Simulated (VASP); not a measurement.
A VASP calculation is set up with these files.

### KPOINTS
```
Automatic mesh
0
Gamma
5 5 5
0 0 0
```

File POSCAR:
```
CdTe
1
    0.0000000000     3.3048278500     3.3048657736
    3.3047664974     0.0000000000     3.3048033602
    3.3047780354     3.3048113151     0.0000000000
Cd Te
1 1
Direct
  0.0000000000   0.0000000000   0.0000000000
  0.2500000000   0.2500000000   0.2500000000
```

### INCAR
```
SYSTEM = CdTe
PREC = Accurate
ENCUT = 400
EDIFF = 1E-6
NELM = 100
ALGO = Normal
LREAL = .FALSE.
LASPH = .TRUE.
ISMEAR = 0
SIGMA = 0.05
GGA = PE
LMAXMIX = 4
LWAVE = .FALSE.
LCHARG = .FALSE.
ISIF = 2
```

POTCAR, in this order: Cd Te (PBE.64 set). Program: vasp_std.

Q: One choice in this input is risky. Which, and does it do harm here?

A: The risk: the lattice vectors carry noise near SYMPREC. Here it does harm the symmetry, and so the cost: VASP finds only 4 symmetry operations instead of 24, and needs 27 irreducible k-points instead of 10. The results hardly suffer: the run (PBE GGA, plane waves, VASP's PBE PAW potentials (set 64)) converges to practically the same energy and pressure as with exact lattice vectors.
### OSZICAR
```
       N       E                     dE             d eps       ncg     rms          rms(c)
DAV:   1     0.881642752658E+02    0.88164E+02   -0.72690E+03   710   0.962E+02
DAV:   2    -0.162324145199E+01   -0.89788E+02   -0.86626E+02   837   0.255E+02
DAV:   3    -0.499991086808E+01   -0.33767E+01   -0.33719E+01   807   0.523E+01
DAV:   4    -0.503346380874E+01   -0.33553E-01   -0.33551E-01  1013   0.451E+00
DAV:   5    -0.503354936561E+01   -0.85557E-04   -0.85557E-04   832   0.214E-01    0.518E+00
DAV:   6    -0.480788233654E+01    0.22567E+00   -0.46845E-01   802   0.859E+00    0.426E+00
DAV:   7    -0.479188153393E+01    0.16001E-01   -0.12005E-01   802   0.249E+00    0.168E+00
DAV:   8    -0.479272974339E+01   -0.84821E-03   -0.10373E-02   712   0.138E+00    0.488E-01
DAV:   9    -0.479309223164E+01   -0.36249E-03   -0.10295E-03   802   0.362E-01    0.106E-01
DAV:  10    -0.479316469774E+01   -0.72466E-04   -0.13171E-04   752   0.120E-01    0.519E-02
DAV:  11    -0.479321174541E+01   -0.47048E-04   -0.90568E-05   735   0.649E-02    0.361E-02
DAV:  12    -0.479321059295E+01    0.11525E-05   -0.35142E-06   804   0.163E-02    0.207E-02
DAV:  13    -0.479321043466E+01    0.15829E-06   -0.62950E-07   546   0.439E-03
   1 F= -.47932104E+01 E0= -.47932104E+01  d E =-.165600E-12
```

The compound is CdTe in the zinc blende structure. The cell was not relaxed at this level.
